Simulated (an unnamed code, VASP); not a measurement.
# HfTeSe in two plane-wave programs, part 2 of 2

One calculation is typed for both programs; each brings its own data sets. How far apart do they land? The cell is taken from a series of runs on this material, whose earlier steps may have relaxed, scaled, displaced or heated it; both programs get it as it stands.

VASP 6.6.1 and the unnamed code.

So far: The structure; VASP: zone-centre phonons, PBEsol.

## (3) the unnamed code: zone-centre phonons, PBEsol

Level of this step: the unnamed code beside VASP: Kohn-Sham DFT, plane waves, PBEsol (unnamed code).

The unnamed code runs on its PAW soft_1 files.

The same cell, functional, mesh and smearing now go to the unnamed code, which takes its cutoff from its data sets.

Input file input.yaml:

```yaml
crystal:
  lattice:
    - [3.9064760388, 0.0, 0.0]
    - [-1.9532380194, 3.2845703776, 0.0]
    - [0.0, 0.0, 30.0]
  atoms:
    - { symbol: Hf, position: [-0.0004741412, -0.0009482825, 0.3364955528] }
    - { symbol: Se, position: [0.3362246693, 0.6724493387, 0.3849174659] }
    - { symbol: Te, position: [0.6642494719, 0.3284989438, 0.2752536478] }
  periodic: [true, true, false]
kpoints:
  mp_grid: { grid: [12, 12, 1] }
hamiltonian:
  xc: pbesol
  pseudopotentials: { kind: paw, paw: { folder: soft_1 }, xc_functional: pbe }
scf:
  occupations: { method: methfessel_paxton, width: 0.2 }
output:
  eigenvalues: true
phonons:
  method: dfpt
```

Launch:

```bash
$ dft run input.yaml --threads 4 --pin off --max-ram 16384MiB --backend cpu --events-out ev --progress --plain --runs-dir out
```

Numbers of over 12 decimals in the logs are rounded to 6 here.

Output:

```text
zone centre: on kpoints.mp_grid the ground state, and the responses unless they are solved on pairs of k-points, stand on 43 of the mesh's 144 k-points, reduced under 2 symmetry operations, with k and −k counted as one. Each operation leaves every solved displacement unchanged or reverses it
Engine: dft, x86_64-unknown-linux-gnu
Pseudopotentials: kind: paw
Pseudopotential: Hf, paw, valence charge 26, recommended cutoff 420 eV (normal), soft_1/Hf.paw
Pseudopotential: Se, paw, valence charge 16, recommended cutoff 420 eV (normal), soft_1/Se.paw
Pseudopotential: Te, paw, valence charge 16, recommended cutoff 420 eV (normal), soft_1/Te.paw
Functional definition: PBEsol
  exchange = pbesol_x
  correlation = pbesol_c
Crystal: 3 atoms, lattice volume = 384.933 Å³
Basis set: ecut = 420 eV, 7573 PW (Γ), exchange–correlation on 54×54×432 points (8 copies of the dense FFT grid, shifted against one another)
Bands: 35, of which v1, the nominal top of the filled ones, is band 29 counted from 1 (28 counted from 0)
Symmetry: 2 space group operations
k-points: 43 of 144 (time reversal used)
Non-local potential: Hf, projectors of the file, l = 0: 3, l = 1: 2, l = 2: 2, l = 3: 3
Non-local potential: Se, projectors of the file, l = 0: 2, l = 1: 2, l = 2: 3, l = 3: 1
Non-local potential: Te, projectors of the file, l = 0: 2, l = 1: 2, l = 2: 2, l = 3: 1
PAW form: soft (Blöchl's): semilocal exchange-correlation on the pseudo side does not see the compensation charge
PAW frozen core: Hf, regenerated for the run's functional, and the local potential with it (the file was generated under x = pbe(κ = 0.804, μ = 0.219515), c = pbe(β = 0.066725))
PAW frozen core: Se, regenerated for the run's functional, and the local potential with it (the file was generated under x = pbe(κ = 0.804, μ = 0.219515), c = pbe(β = 0.066725))
PAW frozen core: Te, regenerated for the run's functional, and the local potential with it (the file was generated under x = pbe(κ = 0.804, μ = 0.219515), c = pbe(β = 0.066725))
PAW one-centre angular grid: Hf, 590 points (default); XC on 64 Gauss nodes
PAW one-centre angular grid: Se, 590 points (default); XC on 64 Gauss nodes
PAW one-centre angular grid: Te, 590 points (default); XC on 64 Gauss nodes
Initial density: superposition of atomic densities (neutral atoms: chi_scale 0, normalization atom)
Initial wavefunctions: pseudopotential atomic-orbital guess
Functional: x = pbesol(κ = 0.804, μ = 0.123457), c = pbesol(β = 0.046)
iter 1 solved again at ethr=2.52e-3 eV; its pass at ethr=3.10e-3 eV (dr2=1.46e0 eV) is discarded
SCF iter   1: F=—  HF=-27928.135733 eV  |F-HF|=—  |Δ(HF+E_count)|=         —  Δρ=1.60e-2  dr2=1.47e0  ethr=2.52e-3  ⟨swp⟩=1.0  Hψ=10473  notcnv=0
preconditioner: auto → LDOS  [insulator: Δε(μ)=0.182 eV  Ē_g=11.585 eV  σ=0.200 eV  W_gap=0.68  n_scr=56 (ndim 8)  ℏωp=10.4 eV  f_vac=0.761  D(μ)=0.22/eV (n_scr^D=2)  ε∞_Penn≈1.8  β→1.0]
SCF iter   2: F=—  HF=-27928.312414 eV  |F-HF|=—  |Δ(HF+E_count)|=   1.77e-1  S|Δr|=    0.00e0  Δρ=1.64e-2  dr2=1.94e0  ethr=2.52e-3  ⟨swp⟩=4.7  Hψ=4491  notcnv=0  defer=22
SCF iter   3: F=—  HF=-27927.726624 eV  |F-HF|=—  |Δ(HF+E_count)|=   5.86e-1  S|Δr|=    0.00e0  Δρ=2.84e-3  dr2=8.39e-2  ethr=2.52e-3  ⟨swp⟩=3.9  Hψ=3391  notcnv=0  defer=49
SCF iter   4: F=—  HF=-27927.712651 eV  |F-HF|=—  |Δ(HF+E_count)|=   1.40e-2  S|Δr|=    0.00e0  Δρ=1.36e-3  dr2=3.69e-2  ethr=1.45e-4  ⟨swp⟩=3.0  Hψ=3233  notcnv=0  defer=49
SCF iter   5: F=—  HF=-27927.707144 eV  |F-HF|=—  |Δ(HF+E_count)|=   5.51e-3  S|Δr|=    0.00e0  Δρ=5.40e-4  dr2=8.81e-4  ethr=6.37e-5  ⟨swp⟩=2.3  Hψ=1851  notcnv=0  defer=48
SCF iter   6: F=—  HF=-27927.707358 eV  |F-HF|=—  |Δ(HF+E_count)|=   2.14e-4  S|Δr|=    0.00e0  Δρ=1.51e-4  dr2=5.59e-5  ethr=1.52e-6  ⟨swp⟩=3.0  Hψ=3303  notcnv=0  defer=48
SCF iter   7: F=—  HF=-27927.707364 eV  |F-HF|=—  |Δ(HF+E_count)|=   6.00e-6  S|Δr|=    0.00e0  Δρ=5.55e-5  dr2=9.11e-6  ethr=9.63e-8  ⟨swp⟩=3.0  Hψ=3295  notcnv=0  defer=48
SCF iter   8: F=—  HF=-27927.707369 eV  |F-HF|=—  |Δ(HF+E_count)|=   5.55e-6  S|Δr|=    0.00e0  Δρ=1.59e-5  dr2=4.83e-7  ethr=1.57e-8  ⟨swp⟩=3.0  Hψ=2697  notcnv=0  defer=48
SCF iter   9: F=—  HF=-27927.707450 eV  |F-HF|=—  |Δ(HF+E_count)|=   8.04e-5  S|Δr|=    0.00e0  Δρ=4.63e-6  dr2=3.66e-8  ethr=8.32e-10  ⟨swp⟩=3.0  Hψ=3359  notcnv=0  defer=48
SCF iter  10: F=—  HF=-27927.707450 eV  |F-HF|=—  |Δ(HF+E_count)|=   2.69e-7  S|Δr|=    0.00e0  Δρ=8.50e-7  dr2=4.96e-9  ethr=6.31e-11  ⟨swp⟩=3.0  Hψ=3082  notcnv=0  defer=48
SCF iter  11: F=—  HF=-27927.707450 eV  |F-HF|=—  |Δ(HF+E_count)|=   1.59e-8  S|Δr|=    0.00e0  Δρ=2.68e-7  dr2=1.87e-10  ethr=8.55e-12  ⟨swp⟩=3.0  Hψ=2969  notcnv=0  defer=48
SCF iter  12: F=—  HF=-27927.707450 eV  |F-HF|=—  |Δ(HF+E_count)|=   5.40e-9  S|Δr|=    0.00e0  Δρ=8.22e-8  dr2=2.41e-11  ethr=1.00e-12  ⟨swp⟩=3.3  Hψ=2884  notcnv=0  defer=48
SCF iter  13: F=—  HF=-27927.707450 eV  |F-HF|=—  |Δ(HF+E_count)|=  8.22e-10  S|Δr|=    0.00e0  Δρ=3.20e-8  dr2=1.21e-11  ethr=1.00e-12  ⟨swp⟩=22.5  Hψ=11785  notcnv=0
SCF iter  14: F=-27927.707450 eV  HF=-27927.707450 eV  |F-HF|=8.00e-11  |Δ(HF+E_count)|=  2.33e-10  S|Δr|=    0.00e0  Δρ=8.79e-9  dr2=7.78e-13  ethr=1.00e-12  ⟨swp⟩=8.1  Hψ=8553  notcnv=0
SCF 1 converged in 14 iterations: F = -27927.707450 eV  dr2 = 7.78e-13
  greatest PAW one-centre occupation: 1.000 electrons in one spin orbital (limit 2), on the Se atom at site 1 (counted from 0), in its partial waves of l = 2
DFPT response loops at Γ: preconditioner auto → none (partly filled bands, converged f_vac=0.768); β = 0.50; Broyden in place of MSR1
SCF converged after 14 iterations
Stability not checked: this state was not tested for a lower state beside it, because cold or Methfessel-Paxton smearing, or corrected tetrahedra, fill the levels in a way that the test cannot read (fill_not_monotonic; see scf.lower_state_search)
Free energy (F): -27927.707450 eV
Harris-Foulkes:  -27927.707450 eV  (|F-HF|=8.00e-11)
Internal energy: -27927.706460 eV  (E = F + TS)
E sigma→0 (E₀):  -27927.707203 eV
Entropy (-TS):   -0.000990 eV (-0.330 meV/atom)
Fermi energy:    -4.829164 eV
Step filling:    the computed levels leave a gap of 0.0263 eV = 0.1 smearing widths at the electron count; against every level under it full and every level over it empty, smearing changes F+E_penalty+E_count by -0.772 meV and its σ→0 estimate by -0.524 meV
--- Per-component energies (eV) ---
  E_band       = -1698.256400
  E_kinetic    = 689.318221
  E_local      = -153459.531216  (includes V_loc(G=0)·N_el)
  E_nonlocal   = -217.171103
  E_hartree    = 76191.387023
  E_xc         = -469.456544
  E_vxc        = -445.254507  (∫ρ·V_xc dr)
  E_paw        = -14256.976350  (= ΣΔE_a)
  E_vpaw       = -648.391541  (= ΣTr[D̂ρ^β])
  E_aug_tail   = -0.000193  (compensation charges beyond the density's cutoff)
  E_ewald      = 63592.089383
  E_core_change = 2.634319  (= ΣΔE_core)
  E_smearing   = -0.000990  (= −TS)
  E_closure    = -0.000000  (closes the sum)
  Σ components = -27927.707450   (vs F -27927.707450, Δ=0.00e0)
--- Band table (eV; the first three rows and the last of 43) ---
  k-point 0: bands = [... 25 lower, -7.6995, -6.5366, -4.7512, -4.5567, -4.0764, -3.8704, -3.5371, -1.3867 (-1.3867°), ... 2 higher]
  k-point 1: bands = [... 25 lower, -7.8580, -6.3431, -5.3075, -5.1204, -3.8559, -3.6913, -3.2598, -1.2389 (-1.2389°), ... 2 higher]
  k-point 2: bands = [... 25 lower, -7.8154, -6.5690, -6.0295, -5.6024, -4.0603, -3.1832, -2.9458, -1.4789 (-1.4789°), ... 2 higher]
  k-point 42: bands = [... 25 lower, -8.2490, -7.7624, -7.3370, -6.7516, -3.5159, -3.0013, -2.4736, -1.2598, ... 2 higher]
  ° read free of the cell's end (the report's vacuum.weakly_bound_levels)
--- Phonons (Γ-DFPT): 9 representative perturbations + reference, on 43 of 144 k-points (Σ response iterations 38) ---
  k mesh reduced under 2 symmetry operations, with k and −k counted as one. Each operation leaves every solved displacement unchanged or reverses it
  ASR residual: 4.132e-5 → 0.000e0 eV/Å²; symmetrization residual: 2.021e-5 eV/Å²
  ASR residual per site (eV/Å²): 2.21e-5 4.13e-5 3.19e-5
  Γ frequencies (cm⁻¹): 0.00 0.00 0.00 89.23 89.57 139.25 139.47 158.58 203.88
  non-analytic LO–TO correction: not included (Born effective charges unavailable; polar crystals: no LO–TO splitting at Γ)
```

It took 89 s on 4 threads of Intel Xeon 6975P-C (Granite Rapids), shared host; peak memory 2.2 GiB.

Reading the cycles: dr2 is the Hartree energy of the density residual (eV), the measure of convergence; HF is the Harris–Foulkes estimate of the energy, which meets the free energy F at convergence.

## (4) Differences

Known differences besides the potentials themselves: the unnamed code cuts the interaction across the vacuum, VASP repeats the sheet without a dipole correction; the data sets hold 58 valence electrons in the unnamed code (on its PAW soft_1 files) and 22 in VASP; the cutoff is 420 eV in the unnamed code and 500 eV in VASP; the unnamed code makes its cores anew for this functional, VASP keeps those of its PBE data sets. Total energies have different zeros and are not compared.

Compared:

```tsv
quantity	unnamed code	VASP	difference
optical mode 1 (cm⁻¹)	89.2	88.8	+0.45 %
optical mode 2 (cm⁻¹)	89.6	89.1	+0.55 %
optical mode 3 (cm⁻¹)	139.2	139.0	+0.19 %
optical mode 4 (cm⁻¹)	139.5	139.3	+0.14 %
optical mode 5 (cm⁻¹)	158.6	158.8	-0.15 %
optical mode 6 (cm⁻¹)	203.9	203.8	+0.03 %
```

Modes are paired by rising frequency, not by their patterns, so a pair may set unlike modes beside each other; they are those without the splitting of longitudinal modes. Where the cell holds vacuum, a pressure given here is an average over it and none of the material.

## (5) Summary of results

| Item | Value |
| --- | --- |
| r.m.s. difference of the optical zone-centre modes, each program's sorted by frequency (zone-centre phonons, PBEsol) | 0.31 cm⁻¹ |
| difference in optical mode 2 (zone-centre phonons, PBEsol) | +0.5 % |

In words: The r.m.s. difference of the optical zone-centre modes, each program's sorted by frequency is 0.31 cm⁻¹ (zone-centre phonons, PBEsol). The data sets hold unlike numbers of valence electrons (58 in the unnamed code and 22 in VASP), so part of the differences may come from the potentials. Among the rows given in per cent, the largest difference of the zone-centre phonons, PBEsol pair is in optical mode 2, +0.5 %. Such differences can come from data sets, numerical settings and the points named under the comparisons, not from the functional's error against experiment.

[Lines on the potential files, build, host, timing and source positions are cut from VASP's logs without a mark.]

[Logs are printed without paths, hosts, clocks, repeated set-up lines and the standing remarks that a program may print on its own settings, such as how far it seeks lower states.]

[Hosts, paths, dates, database ids (printed as entryN), source tags and the programs' standing remarks are cut or masked in the printed files.]

[VASP runs that did not converge can be left out without a line of their own.]
